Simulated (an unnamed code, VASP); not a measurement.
**Cross-check of GaSb between VASP and the unnamed code**

One calculation is typed for both programs; each brings its own data sets. How far apart do they land? The cell is taken from a series of runs on this material, whose earlier steps may have relaxed, scaled, displaced or heated it; both programs get it as it stands.

Program: the unnamed code. Level of theory: plane waves, with VASP 6.6.1 beside it; LDA. Results are calculated unless marked as measured.

## (1) Set-up

The cell holds 2 atoms: 1 Ga and 1 Sb. Cell: a = 4.269 Å, b = 4.365 Å, c = 25.200 Å, α = 90.0°, β = 90.0°, γ = 119.3°. Vacuum lies along c.

## (2) VASP: zone-centre phonons, LDA, pair 1

Second derivatives magnify differences that forces hide, and they need a tight electronic threshold.

Lines of VASP's logs that name or quote its potential files are left out.

Contents of INCAR:

```
SYSTEM = GaSb
PREC = Accurate
ENCUT = 500
EDIFF = 1E-08
NELM = 120
ISMEAR = 0
SIGMA = 0.01
LREAL = .FALSE.
ALGO = Normal
GGA = PW92
NBANDS = 15
LORBIT = 11
LWAVE = .FALSE.
LCHARG = .FALSE.
ISIF = 2
IBRION = 8
LASPH = .TRUE.
GGA_COMPAT = .FALSE.
EFERMI = MIDGAP
NELMDL = -8
KPAR = 2
```

Contents of POSCAR:

```
GaSb
1.0
    4.2686047967      0.0000000000      0.0000000000
   -2.1343023983      3.8076217984      0.0000000000
    0.0000000000      0.0000000000     25.2000000000
Ga Sb
1 1
Direct
    0.3348894109      0.6697788218      0.4091335297
    0.6651105891      0.3302211782      0.3845172640
```

Contents of KPOINTS:

```
Automatic mesh
0
Gamma
9 9 1
0 0 0
```

PAW data sets: Ga_d and Sb (LDA family, release 64).

On the command line:

```console
$ mpirun -np 2 vasp_std
```

Numbers of over 12 decimals in the logs are rounded to 6 here.

The log of the run:

```text
[banner, memory and clock lines left out]
running    2 mpi-ranks, on    1 nodes
 distrk:  each k-point on    1 cores,    2 groups
 distr:  one band on    1 cores,    1 groups

 POSCAR found type information on POSCAR GaSb
 POSCAR found :  2 types and       2 ions
|                                                                             |
|               ----> ADVICE to this user running VASP <----                  |
|                                                                             |
|     You enforced a specific xc type in the INCAR file but a different       |
|     [... a line on the potential file left out ...]
|     I HOPE YOU KNOW WHAT YOU ARE DOING!                                     |
|                                                                             |

 LDA part: xc-table for (Slater(with rela. corr.)+PW92), standard interpolation
 POSCAR, INCAR and KPOINTS ok, starting setup
 FFT: planning ... GRIDC
 FFT: planning ... GRID_SOFT
 FFT: planning ... GRID
 WAVECAR not read
 entering main loop
       N       E                     dE             d eps       ncg     rms          rms(c)
DAV:   1     0.688715293619E+02    0.68872E+02   -0.66760E+03   942   0.800E+02
DAV:   2    -0.208538191473E+01   -0.70957E+02   -0.68560E+02   905   0.164E+02
DAV:   3    -0.759515134186E+01   -0.55098E+01   -0.54878E+01   932   0.487E+01
DAV:   4    -0.779352058512E+01   -0.19837E+00   -0.19827E+00  1118   0.109E+01
DAV:   5    -0.779877215936E+01   -0.52516E-02   -0.52511E-02  1125   0.148E+00
DAV:   6    -0.779886912113E+01   -0.96962E-04   -0.96960E-04  1074   0.217E-01
DAV:   7    -0.779887267979E+01   -0.35587E-05   -0.35587E-05  1146   0.393E-02
DAV:   8    -0.779887275137E+01   -0.71583E-07   -0.71499E-07  1138   0.554E-03    0.309E+00
DAV:   9    -0.765230718928E+01    0.14657E+00   -0.19915E-01   967   0.513E+00    0.174E+00
DAV:  10    -0.760472319750E+01    0.47584E-01   -0.12325E-01   988   0.233E+00    0.416E-01
DAV:  11    -0.760213322363E+01    0.25900E-02   -0.15349E-02  1044   0.128E+00    0.158E-01
DAV:  12    -0.760200951097E+01    0.12371E-03   -0.16445E-03  1066   0.311E-01    0.576E-02
DAV:  13    -0.760219289501E+01   -0.18338E-03   -0.14484E-04  1133   0.120E-01    0.287E-02
DAV:  14    -0.760242293135E+01   -0.23004E-03   -0.42732E-04   981   0.833E-02    0.399E-02
[...]
DAV:  21    -0.760352562434E+01   -0.12522E-04   -0.41118E-07   946   0.175E-03    0.367E-04
DAV:  22    -0.760353461651E+01   -0.89922E-05   -0.42146E-07   903   0.159E-03    0.196E-04
DAV:  23    -0.760353565390E+01   -0.10374E-05   -0.15220E-08   831   0.551E-04    0.169E-04
DAV:  24    -0.760353624070E+01   -0.58679E-06   -0.12332E-08   740   0.307E-04    0.329E-05
DAV:  25    -0.760353632554E+01   -0.84844E-07   -0.15155E-10   830   0.116E-04    0.295E-05
DAV:  26    -0.760353637987E+01   -0.54330E-07   -0.12274E-10   641   0.730E-05    0.118E-05
DAV:  27    -0.760353640401E+01   -0.24138E-07    0.28634E-10   711   0.486E-05    0.543E-06
DAV:  28    -0.760353640925E+01   -0.52360E-08    0.45942E-10   725   0.306E-05
   1 F= -.76035364E+01 E0= -.76035364E+01  d E =0.000000E+00
 Linear response reoptimize wavefunctions to high precision
DAV:   1    -0.760353641223E+01   -0.29859E-08    0.51666E-10   795   0.204E-05
DAV:   2    -0.760353641222E+01    0.72760E-11    0.54420E-10   704   0.109E-05
 Linear response DOF=           6
 Linear response progress:
  Degree of freedom:   1/  6
       N       E                     dE             d eps       ncg     rms          rms(c)
RMM:   1    -0.168984693581E+00   -0.16898E+00    0.67936E-03  1489   0.824E+00
RMM:   2    -0.167646144580E+00    0.13385E-02   -0.40314E-02  2220   0.141E+00    0.445E-02
RMM:   3    -0.167148915726E+00    0.49723E-03   -0.29895E-03  2328   0.391E-01    0.291E-02
RMM:   4    -0.167064728634E+00    0.84187E-04   -0.65517E-04  2448   0.160E-01    0.140E-02
RMM:   5    -0.167047308280E+00    0.17420E-04   -0.10011E-04  2513   0.589E-02    0.509E-03
RMM:   6    -0.167052046730E+00   -0.47384E-05   -0.10118E-05  2523   0.236E-02    0.183E-03
RMM:   7    -0.167055394504E+00   -0.33478E-05   -0.78596E-07  2558   0.114E-02    0.407E-04
RMM:   8    -0.167055378301E+00    0.16203E-07   -0.71744E-06  2618   0.600E-03    0.262E-04
[...]
RMM:  18    -0.167282803676E+00    0.15449E-07   -0.58276E-07  1443   0.435E-04    0.200E-06
RMM:  19    -0.167282809109E+00   -0.54327E-08   -0.58133E-07  1438   0.429E-04    0.229E-06
RMM:  20    -0.167282802364E+00    0.67446E-08   -0.58467E-07  1471   0.426E-04    0.931E-07
RMM:  21    -0.167282797657E+00    0.47070E-08   -0.57950E-07  1451   0.424E-04    0.649E-07
RMM:  22    -0.167282799491E+00   -0.18337E-08   -0.58437E-07  1386   0.423E-04    0.402E-07
RMM:  23    -0.167282800170E+00   -0.67916E-09   -0.57893E-07  1411   0.422E-04    0.381E-07
RMM:  24    -0.167282800399E+00   -0.22867E-09   -0.58372E-07  1422   0.422E-04    0.500E-07
RMM:  25    -0.167282801542E+00   -0.11428E-08   -0.57870E-07  1440   0.422E-04    0.274E-07
RMM:  26    -0.167282801397E+00    0.14512E-09   -0.58322E-07  1422   0.422E-04    0.244E-07
RMM:  27    -0.167282802094E+00   -0.69709E-09   -0.58077E-07  1446   0.422E-04    0.230E-07
RMM:  28    -0.167282802210E+00   -0.11632E-09   -0.58339E-07  1443   0.422E-04    0.645E-08
 first order change of Fermi-energy   0.27582E-02
[...]
RMM:  23    -0.175556361107E+00   -0.67861E-09   -0.49222E-07  1412   0.405E-04    0.315E-07
RMM:  24    -0.175556358580E+00    0.25271E-08   -0.49835E-07  1427   0.405E-04    0.122E-07
RMM:  25    -0.175556358613E+00   -0.32727E-10   -0.49170E-07  1372   0.405E-04    0.105E-07
RMM:  26    -0.175556359031E+00   -0.41810E-09   -0.49939E-07  1356   0.404E-04    0.540E-08
 first order change of Fermi-energy   0.12051E+01
 force on displaced ion       1 direction 3 :  -0.000  -0.094  -2.352
 Linear response progress:
  Degree of freedom:   4/  6
       N       E                     dE             d eps       ncg     rms          rms(c)
RMM:   1    -0.298488981320E-01   -0.29849E-01    0.29852E-04  2445   0.142E+00
RMM:   2    -0.262079781369E-01    0.36409E-02   -0.41726E-03  2230   0.420E-01    0.719E-02
RMM:   3    -0.262911730560E-01   -0.83195E-04   -0.32870E-04  2451   0.125E-01    0.359E-02
RMM:   4    -0.263267581017E-01   -0.35585E-04   -0.40691E-05  2435   0.461E-02    0.892E-03
RMM:   5    -0.263482802224E-01   -0.21522E-04   -0.72166E-06  2654   0.185E-02    0.286E-03
RMM:   6    -0.263431438653E-01    0.51364E-05   -0.17704E-06  2544   0.670E-03    0.112E-03
RMM:   7    -0.263429609065E-01    0.18296E-06   -0.48576E-07  2699   0.267E-03    0.341E-04
RMM:   8    -0.263430870540E-01   -0.12615E-06   -0.15404E-07  2540   0.108E-03    0.953E-05
RMM:   9    -0.263432445560E-01   -0.15750E-06   -0.15374E-07  2656   0.507E-04    0.362E-05
RMM:  10    -0.263432026588E-01    0.41897E-07   -0.16081E-07  2567   0.278E-04    0.177E-05
RMM:  11    -0.263432081359E-01   -0.54771E-08   -0.15692E-07  2669   0.185E-04    0.609E-06
RMM:  12    -0.263432038451E-01    0.42908E-08   -0.16021E-07  2509   0.147E-04    0.184E-06
RMM:  13    -0.263432028967E-01    0.94838E-09   -0.15601E-07  2596   0.131E-04    0.302E-06
RMM:  14    -0.263432024209E-01    0.47583E-09   -0.15640E-07  2255   0.123E-04    0.247E-06
RMM:  15    -0.263432016495E-01    0.77141E-09   -0.15505E-07  2028   0.120E-04    0.110E-06
RMM:  16    -0.263432011032E-01    0.54626E-09   -0.15722E-07  1998   0.119E-04    0.484E-07
RMM:  17    -0.263432011632E-01   -0.59976E-10   -0.14892E-07  1867   0.118E-04    0.473E-07
RMM:  18    -0.263432010964E-01    0.66774E-10   -0.13250E-07  1846   0.118E-04    0.588E-07
RMM:  19    -0.263432009810E-01    0.11543E-09   -0.18256E-07  1882   0.117E-04    0.551E-07
 first order change of Fermi-energy  -0.36096E-03
 force on displaced ion       2 direction 1 :  -9.149   0.007  -0.001
 Linear response progress:
  Degree of freedom:   5/  6
       N       E                     dE             d eps       ncg     rms          rms(c)
RMM:   1    -0.302994884960E-01   -0.30299E-01   -0.64131E-04  1464   0.143E+00
RMM:   2    -0.264425551818E-01    0.38569E-02   -0.45280E-03  1372   0.423E-01    0.736E-02
RMM:   3    -0.265161651742E-01   -0.73610E-04   -0.37728E-04  1509   0.127E-01    0.362E-02
RMM:   4    -0.265537354454E-01   -0.37570E-04   -0.55972E-05  1491   0.474E-02    0.953E-03
RMM:   5    -0.265762623251E-01   -0.22527E-04   -0.10437E-05  1605   0.187E-02    0.279E-03
RMM:   6    -0.265698223849E-01    0.64399E-05   -0.15538E-06  1539   0.691E-03    0.107E-03
RMM:   7    -0.265698115006E-01    0.10884E-07   -0.41287E-07  1632   0.274E-03    0.369E-04
RMM:   8    -0.265700436946E-01   -0.23219E-06   -0.15654E-07  1554   0.119E-03    0.705E-05
RMM:   9    -0.265703010068E-01   -0.25731E-06   -0.12058E-07  1639   0.541E-04    0.282E-05
RMM:  10    -0.265702760328E-01    0.24974E-07   -0.11980E-07  1558   0.302E-04    0.804E-06
RMM:  11    -0.265702895087E-01   -0.13476E-07   -0.11211E-07  1630   0.196E-04    0.969E-06
RMM:  12    -0.265702878216E-01    0.16871E-08   -0.11001E-07  1526   0.153E-04    0.869E-06
RMM:  13    -0.265702791458E-01    0.86758E-08   -0.11015E-07  1590   0.135E-04    0.233E-06
RMM:  14    -0.265702772322E-01    0.19136E-08   -0.11039E-07  1491   0.127E-04    0.467E-06
RMM:  15    -0.265702776059E-01   -0.37371E-09   -0.10998E-07  1475   0.121E-04    0.823E-07
RMM:  16    -0.265702786073E-01   -0.10013E-08   -0.11041E-07  1325   0.119E-04    0.509E-07
RMM:  17    -0.265702801423E-01   -0.15351E-08   -0.10993E-07  1329   0.118E-04    0.521E-07
RMM:  18    -0.265702805216E-01   -0.37930E-09   -0.11152E-07  1225   0.117E-04    0.335E-07
RMM:  19    -0.265702802916E-01    0.23007E-09   -0.10090E-07  1215   0.117E-04    0.327E-07
RMM:  20    -0.265702804664E-01   -0.17487E-09   -0.11313E-07  1243   0.117E-04    0.306E-07
RMM:  21    -0.265702800826E-01    0.38382E-09   -0.10009E-07  1182   0.117E-04    0.209E-07
RMM:  22    -0.265702800953E-01   -0.12654E-10   -0.11201E-07  1189   0.116E-04    0.986E-08
 first order change of Fermi-energy  -0.22987E-02
 force on displaced ion       2 direction 2 :  -0.000  -8.901  -0.087
 Linear response progress:
  Degree of freedom:   6/  6
       N       E                     dE             d eps       ncg     rms          rms(c)
RMM:   1    -0.433879497706E-01   -0.43388E-01    0.29473E-02  1434   0.119E+00
RMM:   2    -0.435069023991E-01   -0.11895E-03   -0.23037E-03  1438   0.275E-01    0.420E-02
RMM:   3    -0.434738983062E-01    0.33004E-04   -0.17105E-04  1548   0.847E-02    0.205E-02
RMM:   4    -0.434374508737E-01    0.36447E-04   -0.34827E-05  1553   0.375E-02    0.741E-03
RMM:   5    -0.434232651856E-01    0.14186E-04   -0.67047E-06  1640   0.149E-02    0.344E-03
RMM:   6    -0.434163768306E-01    0.68884E-05   -0.16217E-06  1519   0.667E-03    0.956E-04
RMM:   7    -0.434158653135E-01    0.51152E-06   -0.39321E-07  1585   0.298E-03    0.655E-04
RMM:   8    -0.434164207128E-01   -0.55540E-06   -0.25575E-07  1520   0.184E-03    0.310E-04
RMM:   9    -0.434166973311E-01   -0.27662E-06   -0.15468E-07  1463   0.129E-03    0.244E-04
RMM:  10    -0.434170977680E-01   -0.40044E-06   -0.26360E-07  1475   0.109E-03    0.138E-04
RMM:  11    -0.434173096909E-01   -0.21192E-06   -0.81433E-08  1497   0.537E-04    0.741E-05
RMM:  12    -0.434175391886E-01   -0.22950E-06   -0.84430E-08  1560   0.401E-04    0.510E-05
RMM:  13    -0.434175952417E-01   -0.56053E-07   -0.70617E-08  1452   0.317E-04    0.318E-05
RMM:  14    -0.434176539285E-01   -0.58687E-07   -0.66853E-08  1470   0.244E-04    0.157E-05
RMM:  15    -0.434176423464E-01    0.11582E-07   -0.56708E-08  1472   0.131E-04    0.863E-06
RMM:  16    -0.434176521067E-01   -0.97603E-08   -0.57420E-08  1521   0.135E-04    0.383E-06
 first order change of Fermi-energy  -0.12046E+01
 force on displaced ion       2 direction 3 :  -0.000  -0.082  -2.376
 Linear response finished
```

Parts of OUTCAR (step 2):

```text
ion  position               nearest neighbor table
   1  0.335  0.670  0.409-   2 2.57   2 2.57   2 2.59
   2  0.665  0.330  0.385-   1 2.57   1 2.57   1 2.59

  LATTYP: Found a base centered orthorhombic cell.
 ALAT       =     4.2686047967
 B/A-ratio  =     1.7840123318
 C/A-ratio  =     5.9035683087

 Subroutine GETGRP returns: Found  2 space group operations
 (whereof  2 operations were pure point group operations)

The static configuration has the point symmetry C_1h.

 Found     25 irreducible k-points:

   k-points           NKPTS =     25   k-points in BZ     NKDIM =     25   number of bands    NBANDS=     15

   dimension x,y,z NGX =    32 NGY =   32 NGZ =  192
   dimension x,y,z NGXF=    64 NGYF=   64 NGZF=  384

   ENCUT  =  500.0 eV  36.75 Ry    6.06 a.u.   7.78  7.96 45.95*2*pi/ulx,y,z

   NELECT =      18.0000    total number of electrons

 k-points in reciprocal lattice and weights: Automatic mesh
   0.00000000  0.00000000  0.00000000       0.012
   0.11111111  0.00000000  0.00000000       0.049
   0.22222222  0.00000000  0.00000000       0.049
   0.33333333  0.00000000  0.00000000       0.049
   0.44444444  0.00000000  0.00000000       0.049
   0.00000000  0.11111111  0.00000000       0.025
   0.11111111  0.11111111  0.00000000       0.049
   0.22222222  0.11111111  0.00000000       0.049
   0.33333333  0.11111111  0.00000000       0.049
[...]
0.00000000  0.44444444  0.00000000       0.025
   0.11111111  0.44444444  0.00000000       0.025

 average (electrostatic) potential at core
       1 -75.0518       2 -96.5719

  Total       -0.3565171     -1.1807710      0.0035075     -0.0000000      0.0004103      0.0000000
  in kB       -1.3946033     -4.6188724      0.0137205     -0.0000000      0.0016050      0.0000000
  external PRESSURE =      -1.9999184 kB  Pullay stress =       0.0000000 kB

  energy-cutoff  :      500.00
  volume of cell :      409.58
      direct lattice vectors                 reciprocal lattice vectors
     4.268604797  0.000000000  0.000000000     0.234268584  0.131315563  0.000000000
    -2.134302398  3.807621798  0.000000000     0.000000000  0.262631126  0.000000000
     0.000000000  0.000000000 25.200000000     0.000000000  0.000000000  0.039682540

 POSITION                                       TOTAL-FORCE (eV/Angst)
 -----------------------------------------------------------------------------------
      0.00000      2.55026     10.31016         0.000000      0.001321      0.010174
      2.13430      1.25736      9.68984        -0.000000     -0.001321     -0.010174
 -----------------------------------------------------------------------------------
    total drift:                                0.000000      0.000476      0.000338

 Eigenvectors and eigenvalues of the dynamical matrix
 ----------------------------------------------------

   1 f  =    7.117062 THz    44.717817 2PiTHz  237.399621 cm-1    29.433788 meV
             X         Y         Z           dx          dy          dz
      0.000000  2.550264 10.310165     0.798374    0.000000    0.000000
      2.134302  1.257357  9.689835    -0.602162   -0.000000   -0.000000

   2 f  =    7.015809 THz    44.081631 2PiTHz  234.022213 cm-1    29.015043 meV
             X         Y         Z           dx          dy          dz
      0.000000  2.550264 10.310165    -0.000000    0.798015    0.011236
      2.134302  1.257357  9.689835     0.000000   -0.602479   -0.008115

   3 f  =    3.606507 THz    22.660353 2PiTHz  120.300131 cm-1    14.915309 meV
             X         Y         Z           dx          dy          dz
      0.000000  2.550264 10.310165    -0.000000    0.010540   -0.795796
      2.134302  1.257357  9.689835     0.000000   -0.009034    0.605405

   4 f/i=    0.008193 THz     0.051479 2PiTHz    0.273291 cm-1     0.033884 meV
             X         Y         Z           dx          dy          dz
      0.000000  2.550264 10.310165    -0.000000   -0.539935   -0.267887
      2.134302  1.257357  9.689835    -0.000000   -0.715408   -0.353409

   5 f/i=    0.009687 THz     0.060867 2PiTHz    0.323130 cm-1     0.040063 meV
             X         Y         Z           dx          dy          dz
      0.000000  2.550264 10.310165     0.000000    0.267455   -0.542972
      2.134302  1.257357  9.689835     0.000000    0.353736   -0.713106

   6 f/i=    0.011400 THz     0.071626 2PiTHz    0.380250 cm-1     0.047145 meV
             X         Y         Z           dx          dy          dz
      0.000000  2.550264 10.310165     0.602162   -0.000000    0.000000
      2.134302  1.257357  9.689835     0.798374   -0.000000    0.000000

 ELASTIC MODULI CONTR FROM IONIC RELAXATION (kBar)
 Direction    XX          YY          ZZ          XY          YZ          ZX
 --------------------------------------------------------------------------------
 XX         -33.0720      9.2389     -6.6630     -0.0000    -13.5355     -0.0000
 YY           9.2389    -25.1410     -5.7198     -0.0000     11.4440      0.0000
 ZZ          -6.6630     -5.7198     -3.8900     -0.0000     -0.1519     -0.0000
 XY          -0.0000     -0.0000     -0.0000    -20.8699      0.0000    -17.6877
 YZ         -13.5355     11.4440     -0.1519      0.0000     -8.1425     -0.0000
 ZX          -0.0000      0.0000     -0.0000    -17.6877     -0.0000    -14.9907
 --------------------------------------------------------------------------------
```

(Part 1 of 3 ends here.)

[Lines on the potential files, build, host, timing and source positions are cut from VASP's logs without a mark.]

[Logs are printed without paths, hosts, clocks, repeated set-up lines and the standing remarks that a program may print on its own settings, such as how far it seeks lower states.]

[Hosts, paths, dates, database ids (printed as entryN), source tags and the programs' standing remarks are cut or masked in the printed files.]

[VASP runs that did not converge can be left out without a line of their own.]
